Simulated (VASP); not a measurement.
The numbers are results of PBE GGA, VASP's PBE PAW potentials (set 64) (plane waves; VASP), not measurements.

VASP input:

File KPOINTS:
```
Automatic mesh
0
Gamma
1 1 1
0 0 0
```

### INCAR
```
ENCUT = 400
ALGO = Fast   ! Davidson, then RMM-DIIS
LREAL = Auto
NELMIN = 4
EDIFFG = -0.03   ! ionic stop
ISMEAR = 0   ! Gaussian
PREC = Normal
SYSTEM = Cd32Te31
LASPH = .TRUE.   ! aspherical one-centre terms
EDIFF = 1E-5   ! SCF stop (eV)
NELECT = 568.0
LORBIT = 10
MAGMOM = 63*0.0317
LCHARG = .FALSE.
IBRION = 2
NSW = 120   ! most ionic steps
ISPIN = 2   ! spin-polarised
ISYM = 0
LWAVE = .FALSE.
ISIF = 2   ! forces and stress, cell fixed
SIGMA = 0.05   ! width (eV)
LMAXMIX = 4   ! l cut-off of mixed one-centre charges
NUPDOWN = 2
NELM = 100
GGA = PE   ! PBE
```

POSCAR:
```
Cd32Te31
1
   13.2498873621     0.0000000000     0.0000000000
    0.0000000000    13.2498873621    -0.0000000000
   -0.0000000000    -0.0000000000    13.2498873621
Cd Te
32 31
Direct
  0.5002940283   0.0006321695   0.0007898699
  0.7492892435   0.2514362826   0.9982612949
  0.7489050159   0.9972835310   0.2511662683
  0.0001154965   0.9998504597   0.9998866776
  0.2513790997   0.2509401743   0.0011608540
  0.5002462951   0.4989218306   0.9971711994
  0.7500991086   0.7483532311   0.0008467880
  0.2504759042   0.0000512397   0.2504811438
  0.4803059751   0.2304624625   0.2322840779
  0.7691743112   0.5191473758   0.2328337531
  0.5027185731   0.9966766997   0.5013126838
  0.7680626753   0.2320023929   0.5184710026
  0.7490225506   0.0011252434   0.7475881166
  0.9984014417   0.5005340734   0.0010583528
  0.2496313890   0.7503295350   0.9996677583
  0.0020929419   0.2512860845   0.2504931446
  0.2479154760   0.4988287158   0.2507865976
  0.5005609116   0.7523663680   0.2511524811
  0.9990093668   0.0004748060   0.5001904050
  0.2472824848   0.2519485226   0.5003895357
  0.4823160217   0.5197677416   0.5190772519
  0.7493074011   0.7534315584   0.4996204374
  0.2496882451   0.9997086084   0.7500206763
  0.5011089015   0.2504553526   0.7508087532
  0.7492744179   0.4996474809   0.7532224223
  0.9994815228   0.7492688882   0.2506484948
  0.0042699758   0.4995428021   0.4996048937
  0.2507379903   0.7487586897   0.4999056432
  0.9992329939   0.2498259629   0.7485773370
  0.2513382359   0.5002627502   0.7479950186
  0.4999948126   0.7493063862   0.7488909799
  0.0000449246   0.7500697630   0.7500376801
  0.6300713416   0.1263821510   0.1264427396
  0.8728529536   0.3700801493   0.1273299993
  0.8733247838   0.1272587938   0.3701181212
  0.1238627031   0.1252736224   0.1240420007
  0.3770582248   0.3798769559   0.1270804060
  0.6197363129   0.6232102316   0.1265262912
  0.8751827267   0.8762234430   0.1242737729
  0.3770058082   0.1265373304   0.3786390496
  0.8731390332   0.6230129245   0.3781876326
  0.6213566021   0.1289070944   0.6221195668
  0.8734353515   0.3788191100   0.6231366970
  0.8748151864   0.1249110735   0.8765999180
  0.1259147124   0.6245996912   0.1243673775
  0.3748613244   0.8746591485   0.1243354546
  0.1250989116   0.3749152751   0.3743839562
  0.3766453028   0.6238279000   0.3698566218
  0.6248540312   0.8754905645   0.3748580626
  0.1253765130   0.1249760149   0.6261255424
  0.3767046005   0.3694496730   0.6241643044
  0.6277019695   0.6230873013   0.6229019698
  0.8755089734   0.8760430156   0.6262578006
  0.3751916529   0.1250756833   0.8739761902
  0.6245182549   0.3742765632   0.8754431312
  0.8757578418   0.6255724487   0.8757373550
  0.1249486200   0.8750539418   0.3747822339
  0.1257696509   0.6256996079   0.6260380872
  0.3752992400   0.8757387300   0.6261353753
  0.1255741820   0.3748923473   0.8760261840
  0.3746142885   0.6245404773   0.8763613579
  0.6248480876   0.8763596498   0.8752747529
  0.1250550827   0.8751729048   0.8751844540
```

POTCAR, in this order: Cd Te (PBE.64 set). Program: vasp_gam.

Output

OUTCAR:
```
 ion  position               nearest neighbor table
   1  0.500  0.001  0.001-  62 2.86  46 2.87  54 2.88  33 2.92
   2  0.749  0.251  0.998-  55 2.83  34 2.84  33 2.85  44 2.86
   3  0.749  0.997  0.251-  49 2.83  33 2.85  35 2.86  39 2.86
   4  0.000  1.000  1.000-  39 2.85  36 2.86  44 2.86  63 2.86
   5  0.251  0.251  0.001-  60 2.87  36 2.88  54 2.88  37 2.91
   6  0.500  0.499  0.997-  55 2.84  61 2.85  37 2.85  38 2.86
   7  0.750  0.748  0.001-  56 2.86  39 2.88  62 2.90  38 2.92
   8  0.250  0.000  0.250-  57 2.87  46 2.88  36 2.89  40 2.92
   9  0.480  0.230  0.232-  40 2.74  37 2.78  33 2.79
  10  0.769  0.519  0.233-  41 2.74  34 2.78  38 2.79
  11  0.503  0.997  0.501-  49 2.83  42 2.85  59 2.86  40 2.89
  12  0.768  0.232  0.518-  42 2.74  43 2.77  35 2.78
  13  0.749  0.001  0.748-  53 2.85  62 2.88  44 2.90  42 2.91
  14  0.998  0.501  0.001-  56 2.85  45 2.87  60 2.89  34 2.92
  15  0.250  0.750  1.000-  63 2.86  61 2.86  45 2.86  46 2.86
  16  0.002  0.251  0.250-  47 2.83  34 2.84  35 2.85  36 2.86
  17  0.248  0.499  0.251-  47 2.83  37 2.85  48 2.85  45 2.86
  18  0.501  0.752  0.251-  49 2.84  48 2.84  38 2.85  46 2.87
  19  0.999  0.000  0.500-  53 2.86  57 2.88  50 2.88  35 2.93
  20  0.247  0.252  0.500-  51 2.84  47 2.84  50 2.87  40 2.88
  21  0.482  0.520  0.519-  52 2.73  48 2.79  51 2.80
  22  0.749  0.753  0.500-  49 2.84  52 2.87  53 2.87  41 2.88
  23  0.250  1.000  0.750-  59 2.86  50 2.86  63 2.86  54 2.87
  24  0.501  0.250  0.751-  51 2.83  42 2.84  55 2.84  54 2.86
...
```

File OSZICAR:
```
...
DAV:   1    -0.150907767882E+03    0.22869E-02   -0.48340E+01  1416   0.898E+00    0.897E-01
RMM:   2    -0.150931896344E+03   -0.24128E-01   -0.27167E-01  1376   0.804E-01    0.193E-01
RMM:   3    -0.150935733584E+03   -0.38372E-02   -0.39779E-02  1379   0.302E-01    0.203E-01
RMM:   4    -0.150935947318E+03   -0.21373E-03   -0.54939E-03  1388   0.115E-01    0.187E-01
RMM:   5    -0.150935782347E+03    0.16497E-03   -0.11481E-03  1377   0.549E-02    0.706E-02
RMM:   6    -0.150935818912E+03   -0.36565E-04   -0.30442E-04  1363   0.269E-02    0.337E-02
RMM:   7    -0.150935810664E+03    0.82476E-05   -0.46801E-05  1021   0.967E-03
   8 F= -.15093581E+03 E0= -.15091653E+03  d E =-.257633E-01  mag=     2.0000
       N       E                     dE             d eps       ncg     rms          rms(c)
DAV:   1    -0.150903728001E+03    0.32091E-01   -0.81248E+01  1392   0.116E+01    0.116E+00
RMM:   2    -0.150945318182E+03   -0.41590E-01   -0.46336E-01  1376   0.106E+00    0.266E-01
RMM:   3    -0.150951562837E+03   -0.62447E-02   -0.65069E-02  1377   0.391E-01    0.266E-01
RMM:   4    -0.150951985454E+03   -0.42262E-03   -0.96007E-03  1392   0.150E-01    0.252E-01
RMM:   5    -0.150951685158E+03    0.30030E-03   -0.19267E-03  1378   0.711E-02    0.949E-02
RMM:   6    -0.150951763381E+03   -0.78223E-04   -0.60122E-04  1393   0.374E-02    0.521E-02
RMM:   7    -0.150951738380E+03    0.25001E-04   -0.87045E-05  1097   0.131E-02    0.293E-02
RMM:   8    -0.150951743429E+03   -0.50491E-05   -0.14889E-04  1193   0.154E-02    0.259E-02
RMM:   9    -0.150951737315E+03    0.61139E-05   -0.23837E-05   868   0.676E-03
   9 F= -.15095174E+03 E0= -.15093246E+03  d E =-.416899E-01  mag=     2.0000
       N       E                     dE             d eps       ncg     rms          rms(c)
DAV:   1    -0.150945975665E+03    0.57678E-02   -0.12496E+01  1440   0.457E+00    0.448E-01
RMM:   2    -0.150952006920E+03   -0.60313E-02   -0.68145E-02  1376   0.401E-01    0.917E-02
RMM:   3    -0.150952983806E+03   -0.97689E-03   -0.10121E-02  1377   0.154E-01    0.100E-01
RMM:   4    -0.150953028007E+03   -0.44201E-04   -0.14138E-03  1384   0.587E-02    0.837E-02
RMM:   5    -0.150953003350E+03    0.24657E-04   -0.30815E-04  1339   0.285E-02    0.268E-02
RMM:   6    -0.150953012709E+03   -0.93599E-05   -0.54821E-05  1035   0.116E-02
  10 F= -.15095301E+03 E0= -.15093375E+03  d E =-.429653E-01  mag=     2.0000
       N       E                     dE             d eps       ncg     rms          rms(c)
DAV:   1    -0.150932967699E+03    0.20036E-01   -0.70569E+01  1384   0.969E+00    0.106E+00
RMM:   2    -0.150968134880E+03   -0.35167E-01   -0.39358E-01  1376   0.887E-01    0.235E-01
RMM:   3    -0.150973612147E+03   -0.54773E-02   -0.57251E-02  1383   0.326E-01    0.240E-01
RMM:   4    -0.150973943002E+03   -0.33085E-03   -0.78528E-03  1418   0.122E-01    0.244E-01
RMM:   5    -0.150973611313E+03    0.33169E-03   -0.13580E-03  1377   0.553E-02    0.108E-01
RMM:   6    -0.150973650524E+03   -0.39211E-04   -0.74724E-04  1378   0.361E-02    0.588E-02
RMM:   7    -0.150973630920E+03    0.19604E-04   -0.87248E-05  1083   0.126E-02    0.342E-02
RMM:   8    -0.150973631643E+03   -0.72312E-06   -0.15706E-04  1084   0.148E-02    0.344E-02
RMM:   9    -0.150973625849E+03    0.57943E-05   -0.15815E-05   866   0.557E-03
  11 F= -.15097363E+03 E0= -.15095436E+03  d E =-.206131E-01  mag=     2.0000
       N       E                     dE             d eps       ncg     rms          rms(c)
DAV:   1    -0.150966389475E+03    0.72422E-02   -0.22332E+01  1432   0.545E+00    0.579E-01
RMM:   2    -0.150976915179E+03   -0.10526E-01   -0.11870E-01  1376   0.481E-01    0.117E-01
RMM:   3    -0.150978603790E+03   -0.16886E-02   -0.17595E-02  1377   0.183E-01    0.124E-01
RMM:   4    -0.150978741399E+03   -0.13761E-03   -0.28314E-03  1419   0.711E-02    0.129E-01
RMM:   5    -0.150978649509E+03    0.91891E-04   -0.41331E-04  1372   0.308E-02    0.586E-02
RMM:   6    -0.150978665536E+03   -0.16027E-04   -0.23660E-04  1214   0.202E-02    0.338E-02
RMM:   7    -0.150978655886E+03    0.96496E-05   -0.30522E-05   902   0.730E-03
  12 F= -.15097866E+03 E0= -.15095939E+03  d E =-.256432E-01  mag=     2.0000
       N       E                     dE             d eps       ncg     rms          rms(c)
DAV:   1    -0.150976722901E+03    0.19426E-02   -0.49108E+00  1440   0.256E+00    0.250E-01
RMM:   2    -0.150979026720E+03   -0.23038E-02   -0.25498E-02  1376   0.222E-01    0.508E-02
RMM:   3    -0.150979390012E+03   -0.36329E-03   -0.37742E-03  1377   0.854E-02    0.639E-02
RMM:   4    -0.150979406400E+03   -0.16388E-04   -0.56515E-04  1400   0.327E-02    0.574E-02
RMM:   5    -0.150979390190E+03    0.16210E-04   -0.11742E-04  1087   0.159E-02    0.174E-02
RMM:   6    -0.150979394560E+03   -0.43694E-05   -0.23154E-05   885   0.685E-03
  13 F= -.15097939E+03 E0= -.15096013E+03  d E =-.263819E-01  mag=     2.0000
       N       E                     dE             d eps       ncg     rms          rms(c)
DAV:   1    -0.150963572428E+03    0.15818E-01   -0.39539E+01  1408   0.833E+00    0.894E-01
RMM:   2    -0.150982695592E+03   -0.19123E-01   -0.21911E-01  1376   0.737E-01    0.197E-01
RMM:   3    -0.150985746706E+03   -0.30511E-02   -0.32123E-02  1378   0.278E-01    0.177E-01
RMM:   4    -0.150985932000E+03   -0.18529E-03   -0.47903E-03  1395   0.107E-01    0.163E-01
RMM:   5    -0.150985810120E+03    0.12188E-03   -0.96599E-04  1376   0.504E-02    0.584E-02
RMM:   6    -0.150985840794E+03   -0.30674E-04   -0.23241E-04  1367   0.236E-02    0.293E-02
RMM:   7    -0.150985832749E+03    0.80452E-05   -0.43750E-05  1002   0.938E-03
  14 F= -.15098583E+03 E0= -.15096655E+03  d E =-.643819E-02  mag=     2.0000
       N       E                     dE             d eps       ncg     rms          rms(c)
DAV:   1    -0.150985554255E+03    0.28654E-03   -0.73840E-01  1440   0.114E+00    0.135E-01
RMM:   2    -0.150985888583E+03   -0.33433E-03   -0.40394E-03  1376   0.988E-02    0.313E-02
RMM:   3    -0.150985947465E+03   -0.58882E-04   -0.62517E-04  1378   0.385E-02    0.201E-02
RMM:   4    -0.150985951375E+03   -0.39096E-05   -0.90357E-05  1044   0.149E-02
  15 F= -.15098595E+03 E0= -.15096667E+03  d E =-.655681E-02  mag=     2.0000
       N       E                     dE             d eps       ncg     rms          rms(c)
DAV:   1    -0.150985825491E+03    0.12197E-03   -0.18721E-01  1432   0.573E-01    0.657E-02
RMM:   2    -0.150985913085E+03   -0.87594E-04   -0.10186E-03  1376   0.499E-02    0.143E-02
RMM:   3    -0.150985927868E+03   -0.14784E-04   -0.15578E-04  1224   0.194E-02    0.989E-03
RMM:   4    -0.150985928519E+03   -0.65013E-06   -0.22019E-05   844   0.738E-03
  16 F= -.15098593E+03 E0= -.15096665E+03  d E =-.653396E-02  mag=     2.0000
       N       E                     dE             d eps       ncg     rms          rms(c)
DAV:   1    -0.150985924037E+03    0.38314E-05   -0.46822E-02  1440   0.286E-01    0.328E-02
RMM:   2    -0.150985945872E+03   -0.21835E-04   -0.25555E-04  1353   0.250E-02    0.719E-03
RMM:   3    -0.150985949508E+03   -0.36366E-05   -0.39708E-05   807   0.979E-03    0.538E-03
RMM:   4    -0.150985949656E+03   -0.14713E-06   -0.57583E-06   741   0.360E-03
  17 F= -.15098595E+03 E0= -.15096667E+03  d E =-.655510E-02  mag=     2.0000
       N       E                     dE             d eps       ncg     rms          rms(c)
DAV:   1    -0.150985128531E+03    0.82098E-03   -0.40078E+00  1392   0.313E+00    0.322E-01
RMM:   2    -0.150987144825E+03   -0.20163E-02   -0.23521E-02  1376   0.277E-01    0.751E-02
RMM:   3    -0.150987461952E+03   -0.31713E-03   -0.33946E-03  1376   0.106E-01    0.641E-02
RMM:   4    -0.150987468484E+03   -0.65312E-05   -0.48687E-04  1378   0.402E-02    0.448E-02
RMM:   5    -0.150987469895E+03   -0.14118E-05   -0.13177E-04  1342   0.202E-02    0.137E-02
RMM:   6    -0.150987472540E+03   -0.26448E-05   -0.24533E-05   897   0.762E-03
  18 F= -.15098747E+03 E0= -.15096819E+03  d E =-.152288E-02  mag=     2.0000
```

OUTCAR:
```
------------------------ aborting loop because EDIFF is reached ----------------------------------------
  FORCE on cell =-STRESS in cart. coord.  units (eV):
  Direction    XX          YY          ZZ          XY          YZ          ZX
  --------------------------------------------------------------------------------------
  Total       -8.2211838     -8.2139578     -8.1584696     -0.0537901      0.0460526     -0.0416497
  in kB       -5.6625022     -5.6575251     -5.6193066     -0.0370490      0.0317196     -0.0286870
  external PRESSURE =      -5.6464446 kB  Pullay stress =       0.0000000 kB
  volume of cell :     2326.14
      direct lattice vectors                 reciprocal lattice vectors
    13.249887362  0.000000000  0.000000000     0.075472340  0.000000000  0.000000000
     0.000000000 13.249887362  0.000000000     0.000000000  0.075472340  0.000000000
     0.000000000  0.000000000 13.249887362     0.000000000  0.000000000  0.075472340
  FREE ENERGIE OF THE ION-ELECTRON SYSTEM (eV)
  ---------------------------------------------------
  free  energy   TOTEN  =      -150.9874725403 eV

  energy  without entropy=     -150.9489078617  energy(sigma->0) =     -150.96819020

 total charge

# of ion       s       p       d       tot
------------------------------------------
    1        0.459   0.284   9.528  10.270
    2        0.461   0.282   9.528  10.271
    3        0.461   0.282   9.528  10.271
    4        0.459   0.282   9.528  10.269
    5        0.458   0.284   9.527  10.270
    6        0.461   0.282   9.528  10.271
    7        0.458   0.284   9.527  10.269
    8        0.458   0.284   9.527  10.269
    9        0.499   0.256   9.524  10.279
   10        0.499   0.256   9.524  10.279
   11        0.461   0.282   9.528  10.271
   12        0.499   0.256   9.524  10.279
   13        0.458   0.284   9.527  10.270
   14        0.458   0.284   9.528  10.270
   15        0.458   0.281   9.528  10.268
   16        0.461   0.282   9.528  10.271
   17        0.461   0.282   9.528  10.271
   18        0.461   0.282   9.528  10.271
   19        0.459   0.284   9.528  10.270
   20        0.461   0.282   9.528  10.271
   21        0.498   0.254   9.524  10.277
   22        0.461   0.282   9.528  10.271
   23        0.458   0.281   9.528  10.268
   24        0.461   0.282   9.528  10.271
   25        0.461   0.282   9.528  10.271
   26        0.458   0.284   9.527  10.270
   27        0.461   0.282   9.528  10.271
   28        0.458   0.284   9.527  10.270
   29        0.458   0.284   9.527  10.269
   30        0.458   0.284   9.527  10.269
   31        0.458   0.284   9.527  10.269
   32        0.459   0.282   9.528  10.268
   33        1.355   2.027   0.018   3.400
   34        1.355   2.027   0.018   3.400
   35        1.355   2.027   0.018   3.400
   36        1.353   2.030   0.017   3.400
   37        1.355   2.027   0.018   3.400
   38        1.355   2.027   0.018   3.400
   39        1.353   2.029   0.017   3.400
   40        1.355   2.027   0.018   3.400
   41        1.355   2.028   0.018   3.400
   42        1.355   2.027   0.018   3.400
   43        1.355   2.027   0.018   3.400
   44        1.353   2.029   0.017   3.400
   45        1.353   2.030   0.017   3.400
   46        1.353   2.030   0.017   3.400
   47        1.353   2.035   0.018   3.406
   48        1.355   2.027   0.018   3.399
   49        1.353   2.035   0.018   3.406
   50        1.353   2.030   0.017   3.400
   51        1.355   2.027   0.018   3.399
   52        1.355   2.026   0.018   3.399
   53        1.353   2.030   0.017   3.400
   54        1.353   2.030   0.017   3.400
   55        1.353   2.035   0.018   3.406
   56        1.353   2.030   0.017   3.400
   57        1.352   2.032   0.018   3.402
   58        1.353   2.029   0.017   3.400
   59        1.353   2.029   0.017   3.399
   60        1.352   2.032   0.018   3.402
   61        1.353   2.029   0.017   3.400
   62        1.352   2.032   0.018   3.402
   63        1.353   2.031   0.017   3.402
--------------------------------------------------
tot         56.827  71.852 305.418 434.098

 magnetization (x)

# of ion       s       p       d       tot
------------------------------------------
    1        0.009   0.001   0.002   0.011
    2        0.012   0.001   0.002   0.015
    3        0.012   0.001   0.002   0.015
    4        0.010   0.001   0.002   0.013
    5        0.009   0.001   0.002   0.011
    6        0.012   0.001   0.002   0.015
    7        0.009   0.001   0.002   0.011
    8        0.009   0.001   0.002   0.011
    9        0.009   0.001   0.001   0.012
   10        0.009   0.001   0.001   0.012
   11        0.012   0.001   0.002   0.015
   12        0.009   0.001   0.001   0.012
   13        0.009   0.001   0.002   0.011
   14        0.009   0.001   0.002   0.011
   15        0.010   0.001   0.002   0.013
   16        0.012   0.001   0.002   0.015
   17        0.012   0.001   0.002   0.015
   18        0.012   0.001   0.002   0.015
...
```
(Selected blocks of OUTCAR.)

File CONTCAR:
```
Cd32Te31
   1.00000000000000
    13.2498873621000008    0.0000000000000000    0.0000000000000000
     0.0000000000000000   13.2498873621000008    0.0000000000000000
     0.0000000000000000    0.0000000000000000   13.2498873621000008
  Cd              Te
    32    31
Direct
     0.5003300043101934    0.9988823885339909    0.9986139091990367
     0.7503155985732231    0.2497965845964553    0.9958779650531324
     0.7506386960705401    0.9954145544279266    0.2494474225630323
     0.0007774735882095    0.9992936451692246    0.9988912008892730
     0.2488827949532303    0.2500716820848447    0.9987313712865332
     0.4998079987346596    0.5004074207090410    0.9966862477994751
     0.7500827202386591    0.7514566820640105    0.9985978248897258
     0.2488005058531702    0.9987645018078264    0.2498394441124217
     0.4706025456204597    0.2206962997567776    0.2210038501237841
     0.7794579784206361    0.5297472240358413    0.2208294440160650
     0.4997143678315937    0.9962999940969903    0.5003386579676549
     0.7796884673382805    0.2205148136958155    0.5291549853316510
     0.7501749984748038    0.9990420721099960    0.7510888047660632
     0.0014282484637739    0.4998593619064702    0.9987404442633534
     0.2495574823909422    0.7503282164518583    0.9994770185519113
     0.0047652007886844    0.2495882876718079    0.2492976696769650
     0.2450790951934153    0.5005996267359003    0.2497847690697091
     0.4993828580710540    0.7551980935325435    0.2496532919789233
     0.0014930983951103    0.9987320596335852    0.4997809778425102
     0.2449487150691755    0.2497518010495027    0.5006765171103045
     0.4705202722763972    0.5299770872035470    0.5297895692654686
     0.7505801598278943    0.7551081427333198    0.5006050912482908
     0.2497802477935060    0.9993877941279242    0.7506528973400282
     0.4996760185120188    0.2497469861299051    0.7547508546413279
     0.7505892668258333    0.5004453912852973    0.7550302411007881
     0.0013015175180134    0.7512972677770553    0.2501060405337386
     0.0039654357112904    0.5004330774713794    0.5005891138246098
     0.2486716942167001    0.7514649652801291    0.5002014997160614
     0.0012257872559475    0.2498618649319570    0.7512061817448609
     0.2488022975988036    0.5001405090754094    0.7515303654968932
     0.4998419645433681    0.7512665211785589    0.7515700322948318
     0.0006620316385857    0.7504723692449287    0.7506108582531249
     0.6287549570961537    0.1227039697612785    0.1228255268396343
     0.8773641858009409    0.3714212164314311    0.1227442323850139
     0.8776720720343310    0.1225180418347633    0.3710123147787829
     0.1257638657756130    0.1240831365225472    0.1238457525573312
     0.3724256311105537    0.3787223873747311    0.1229872163344573
     0.6214358526062812    0.6278112046714449    0.1229051863579001
     0.8761196643646585    0.8743461201408851    0.1239560587767413
     0.3723194690003913    0.1227514020387998    0.3788767464337686
     0.8774032333948655    0.6276790288768502    0.3790686119782415
     0.6213916741840245    0.1229159676454136    0.6274773559656278
     0.8772743718738999    0.3787498603624094    0.6275480501492322
     0.8757391186852659    0.1243633618195543    0.8744919739235069
     0.1240634123687018    0.6258709266765780    0.1242284710112370
     0.3742286350812556    0.8760507179530950    0.1239274484818944
     0.1247446234465172    0.3750976229940528    0.3750617288319975
     0.3723021913675386    0.6278301371080887    0.3712309977169878
     0.6250515805329704    0.8753219701094118    0.3750992597604241
     0.1242474865992763    0.1239975422289029    0.6260236655015162
     0.3725305289960978    0.3713938834661474    0.6275620550284611
     0.6290674550291324    0.6278330774385537    0.6278791010315423
     0.8761628218909868    0.8760513630852121    0.6259079694934765
     0.3743407772918262    0.1242478008182108    0.8758578045749357
     0.6249565207149792    0.3751473600042282    0.8753839872513794
     0.8760344154299068    0.6258700733806595    0.8759508901668970
     0.1250663673073982    0.8750668662630263    0.3748753746006526
     0.1257557100825770    0.6257976310011205    0.6258605891289768
     0.3744330125335727    0.8743726461970561    0.6258085244442236
     0.1249912431009556    0.3748545270953907    0.8750693763836916
     0.3743453264098169    0.6255955708558325    0.8746547001711419
     0.6251258534783189    0.8752444274280549    0.8749235639255740
     0.1252044004130287    0.8748638722064410    0.8749089038631694
```

The cell is charged, with a uniform compensating background. The supercell is sampled at Γ alone, which is coarse: total energies, pressure and levels can be off, energies of defects by several tenths of an eV.

The cell is a supercell with a defect, built from CdTe (zinc blende): vac_Te, charge +2. NUPDOWN = 2 holds it in a triplet, an excited state with one electron lifted from the valence band across the gap. The ground state of this vacancy at charge +2 is a closed-shell singlet, so the energy and relaxed positions here aren't those of the ground state.
